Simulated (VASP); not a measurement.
# CsCoF3 (Pm-3m) in VASP: further runs, part 2 of 2

VASP 6.6.1. Earlier steps stand in the parts before.

### 4 Single point, r2SCAN+D3(BJ)

File POSCAR:

```
CsCoF3
1.0
    4.2288645900      0.0000000000      0.0000000000
    0.0000000000      4.2288645900      0.0000000000
    0.0000000000      0.0000000000      4.2288645900
Cs Co F
1 1 3
Direct
    0.0000000000      0.0000000000      0.0000000000
    0.5000000000      0.5000000000      0.5000000000
    0.5000000000      0.5000000000      0.0000000000
    0.0000000000      0.5000000000      0.5000000000
    0.5000000000      0.0000000000      0.5000000000
```

File INCAR.step1:

```
SYSTEM = CsCoF3
ALGO = Normal
EDIFF = 1E-4
ENCUT = 520
GGA = PE
ISMEAR = -1
LASPH = .TRUE.
LCHARG = .FALSE.
LREAL = .FALSE.
LWAVE = .TRUE.
NBANDS = 28
NELM = 100
PREC = Accurate
SIGMA = 0.1
```

File INCAR.step2:

```
SYSTEM = CsCoF3
ALGO = Normal
EDIFF = 1E-6
ENCUT = 520
ISIF = 2
ISMEAR = -1
ISTART = 1
IVDW = 12
LASPH = .TRUE.
LCHARG = .FALSE.
LMIXTAU = .TRUE.
LREAL = .FALSE.
LWAVE = .FALSE.
METAGGA = R2SCAN
NBANDS = 28
NELM = 100
PREC = Accurate
SIGMA = 0.1
VDW_A1 = 0.49484001
VDW_A2 = 5.73083694
VDW_S6 = 1.0
VDW_S8 = 0.78981345
```

File KPOINTS:

```
k-points
0
G
  4 4 4
  0 0 0
```

Potentials or basis: VASP PAW PBE potentials, release 64 (Cs_sv, Co, F).

Launch:

```
$ cat potpaw_PBE.64/Cs_sv/POTCAR potpaw_PBE.64/Co/POTCAR potpaw_PBE.64/F/POTCAR > POTCAR
$ cp INCAR.step1 INCAR
$ mpirun -np 1 vasp_std > vasp.out
$ cp INCAR.step2 INCAR
$ mpirun -np 1 vasp_std > vasp.out
```

OUTCAR:

```text
SYSTEM = CsCoF3
   EDIFF = 1E-6
   ENCUT = 520
   ISIF = 2
   ISMEAR = -1
   ISTART = 1
   IVDW = 12
   LASPH = .TRUE.
   LREAL = .FALSE.
   METAGGA = R2SCAN
   NELM = 100
   PREC = Accurate
 IVDW          = 12

 ion  position               nearest neighbor table
   1  0.000  0.000  0.000-
   2  0.500  0.500  0.500-   3 2.11   4 2.11   5 2.11   3 2.11   5 2.11   4 2.11
   3  0.500  0.500  0.000-   2 2.11   2 2.11
   4  0.000  0.500  0.500-   2 2.11   2 2.11
   5  0.500  0.000  0.500-   2 2.11   2 2.11

  LATTYP: Found a simple cubic cell.
 ALAT       =     4.2288645900

  Lattice vectors:

 A1 = (   4.2288645900,   0.0000000000,   0.0000000000)
 A2 = (   0.0000000000,   4.2288645900,   0.0000000000)
 A3 = (   0.0000000000,   0.0000000000,   4.2288645900)

Analysis of symmetry for initial positions (statically):
=====================================================================
 Subroutine PRICEL returns:
 Original cell was already a primitive cell.

 Routine SETGRP: Setting up the symmetry group for a
 simple cubic supercell.

 Subroutine GETGRP returns: Found 48 space group operations
 (whereof 48 operations were pure point group operations)
 out of a pool of 48 trial point group operations.

The static configuration has the point symmetry O_h .

Analysis of symmetry for dynamics (positions and initial velocities):
=====================================================================
 Subroutine PRICEL returns:
 Original cell was already a primitive cell.

 Routine SETGRP: Setting up the symmetry group for a
 simple cubic supercell.

 Subroutine GETGRP returns: Found 48 space group operations
 (whereof 48 operations were pure point group operations)
 out of a pool of 48 trial point group operations.

The dynamic configuration has the point symmetry O_h .
[... 106 lines left out ...]
   EFERMI_NEDOS =   21; number of points for ismear=-14 and -15
   IALGO  =     38    algorithm
   IMIX   =      4    mixing-type and parameters
     AMIX     =   0.40;   BMIX     =  1.00
     AMIX_MAG =   1.60;   BMIX_MAG =  1.00
  volume/ion in A,a.u.               =      15.13       102.07
  Fermi-wavevector in a.u.,A,eV,Ry     =   1.312822  2.480874 23.449671  1.723502
  Thomas-Fermi vector in A             =   2.443188
   LORBIT       =      0    0 simple, 1 ext, 2 COOP (PROOUT), +10 PAW based schemes
   METAGGA = R2SCAN    functional components
   LHFCALC =     F    Hartree Fock is set to
   AEXX    =    0.0000 exact exchange contribution
   IVDW    =    12    specifies the selected vdW correction
   LEPSILON=     F    determine dielectric tensor
   LRPA    =     F    only Hartree local field effects (RPA)
 non-spin polarized calculation
  energy-cutoff  :      520.00
  volume of cell :       75.63
 maximum number of plane-waves:      2064
 NGX is ok and might be reduce to    32
   NGX = 15   NGY = 15   NGZ = 15

 number of electron      38.9999962 magnetization

 Free energy of the ion-electron system (eV)
  ---------------------------------------------------
  ext. energy  EPLUGINS =         0.00000000
  ---------------------------------------------------
  free energy    TOTEN  =       -58.43800585 eV

  energy without entropy =      -58.36372157  energy(sigma->0) =      -58.40086371

 E-fermi :   2.3960     XC(G=0): -10.6835

 val. band max:        2.3633923457   @ k =   0.5000   0.5000   0.0000
 cond. band min:       2.5172651089   @ k =   0.2500   0.0000   0.0000
 fundamental gap:      0.1538727632
 Fermi energy:         2.3960362319

 k-point     1 :       0.0000    0.0000    0.0000
  band No.  band energies     occupation
      1     -22.4065      2.00000
      2     -21.8936      2.00000
      3     -21.8936      2.00000
      4     -17.9381      2.00000
      5      -5.1747      2.00000
      6      -5.1747      2.00000
[... 299 lines left out ...]
     27      14.0672      0.00000
     28      16.1324      0.00000

------------------------ aborting loop because EDIFF is reached ----------------------------------------

 Edisp (eV)   -0.33821

 E8    (eV) :    -0.1216

  FORCE on cell =-STRESS in cart. coord.  units (eV):
  Direction    XX          YY          ZZ          XY          YZ          ZX
  --------------------------------------------------------------------------------------
  -------------------------------------------------------------------------------------
  Total      -2.88489    -2.88489    -2.88489     0.00000     0.00000     0.00000
  in kB     -61.11798   -61.11798   -61.11798     0.00000     0.00000     0.00000
  external pressure =      -61.12 kB  Pullay stress =        0.00 kB

 VOLUME and BASIS-vectors are now :
 -----------------------------------------------------------------------------
  energy-cutoff  :      520.00
  volume of cell :       75.63
      direct lattice vectors                 reciprocal lattice vectors
     4.228864590  0.000000000  0.000000000     0.236470092  0.000000000  0.000000000
     0.000000000  4.228864590  0.000000000     0.000000000  0.236470092  0.000000000
     0.000000000  0.000000000  4.228864590     0.000000000  0.000000000  0.236470092

 POSITION                                       TOTAL-FORCE (eV/Angst)
 -----------------------------------------------------------------------------------
      0.00000      0.00000      0.00000         0.000000      0.000000      0.000000
      2.11443      2.11443      2.11443         0.000000      0.000000      0.000000
      2.11443      2.11443      0.00000         0.000000      0.000000      0.000000
      0.00000      2.11443      2.11443         0.000000      0.000000      0.000000
      2.11443      0.00000      2.11443         0.000000      0.000000      0.000000
 -----------------------------------------------------------------------------------
    total drift:                                0.000000     -0.000000     -0.000000

  FREE ENERGIE OF THE ION-ELECTRON SYSTEM (eV)
  ---------------------------------------------------
  free  energy   TOTEN  =       -58.7762141706 eV

  energy  without entropy=      -58.7019298865  energy(sigma->0) =      -58.73907203
```

Run time: 29 s. Hardware: 1 thread of Intel Xeon 6975P-C (Granite Rapids), shared host; peak memory 0.2 GiB.

Results:

```
Free energy                : -58.7762 eV
Pressure                   : -6.1 GPa
Band gap on the k mesh     : none (metal or under the smearing width)
Dispersion energy per atom : -0.068 eV
```

Caveat: the k mesh is coarse (spacing up to 0.37 Å⁻¹), so the values aren't converged; the PAW data sets were made with another functional, which shifts forces and pressure a little; an odd number of electrons without spin polarisation forces a metal; a magnetic or distorted state may lie lower; the run has no spin polarisation; semilocal functionals often make such compounds metallic where correlation or magnetic order opens a gap, which also shifts bond lengths; pairwise dispersion overbinds metals, which lowers pressure and volume. The run has no spin-orbit coupling, so splittings on Cs are missing.

### 5 Single point, r2SCAN

POSCAR is that of step 4.

File INCAR.step1:

```
ALGO = Normal ; EDIFF = 1E-4
ENCUT = 520 ; GGA = PE
ISMEAR = -1 ; LASPH = True
LCHARG = False ; LREAL = False
LWAVE = True ; NBANDS = 28
NELM = 100 ; PREC = Accurate
SIGMA = 0.1
```

File INCAR.step2:

```
ALGO = Normal ; EDIFF = 1E-6
ENCUT = 520 ; ISIF = 2
ISMEAR = -1 ; ISTART = 1
LASPH = True ; LCHARG = True
LELF = True ; LMIXTAU = True
LREAL = False ; LVHAR = True
LWAVE = False ; METAGGA = R2SCAN
NBANDS = 28 ; NELM = 100
PREC = Accurate ; SIGMA = 0.1
```

File KPOINTS:

```
k-points
0
Gamma
  8 8 8
```

Launch:

```
$ cat potpaw_PBE.64/Cs_sv/POTCAR potpaw_PBE.64/Co/POTCAR potpaw_PBE.64/F/POTCAR > POTCAR
$ cp INCAR.step1 INCAR
$ mpirun -np 1 vasp_std > vasp.out
$ cp INCAR.step2 INCAR
$ mpirun -np 1 vasp_std > vasp.out
```

It took 2.5 min on 1 thread of Intel Xeon Platinum 8375C at 2.90GHz (Ice Lake), shared host; peak memory 0.23 GiB.

The run converged. Its results:

| Item | Value |
| --- | --- |
| Free energy | -58.4097 eV |
| Pressure | -5.2 GPa |
| Band gap on the k mesh | none (metal or under the smearing width) |

Levels at points of the mesh, in eV from the Fermi level:
```csv
k point,band 18,band 19,band 20,band 21,band 22,band 23
"(0.00, 0.00, 0.00)",-1.54,-1.54,-0.31,-0.31,3.74,6.05
"(0.50, 0.00, 0.00)",-1.13,-1.13,-0.31,0.43,6.53,7.04
"(0.50, 0.50, 0.00)",-1.12,-0.91,-0.04,1.25,6.43,8.09
"(0.50, 0.50, 0.50)",-0.88,-0.88,1.25,1.25,6.36,6.36
```

Caveat: the PAW data sets were made with another functional, which shifts forces and pressure a little; an odd number of electrons without spin polarisation forces a metal; a magnetic or distorted state may lie lower; the run has no spin polarisation; semilocal functionals often make such compounds metallic where correlation or magnetic order opens a gap, which also shifts bond lengths. With open d or f shells a metallic result of r2SCAN can be an artefact of self-interaction; +U or a hybrid may open a gap.

### 6 Overview

```csv
level,k mesh,mesh quality,gap on the mesh (eV),pressure (GPa)
r2SCAN,4 × 4 × 4,coarse,none,-5.4
r2SCAN+D3(BJ),4 × 4 × 4,coarse,none,-6.1
r2SCAN,8 × 8 × 8,not flagged,none,-5.2
```

Alike in all rows: task single point; potentials or basis VASP PAW PBE potentials, release 64 (Cs_sv, Co, F); no spin polarisation; cell as given; cutoff (eV) 520; smearing fermi-dirac 0.1 eV.

Caveats: some runs use coarse meshes; the PAW data sets were made with another functional, which shifts forces and pressure a little; an odd number of electrons without spin polarisation forces a metal; a magnetic or distorted state may lie lower; the run has no spin polarisation; semilocal functionals often make such compounds metallic where correlation or magnetic order opens a gap, which also shifts bond lengths; pairwise dispersion overbinds metals, which lowers pressure and volume (some runs).

Absolute energies hang on the potentials; compare differences alone.
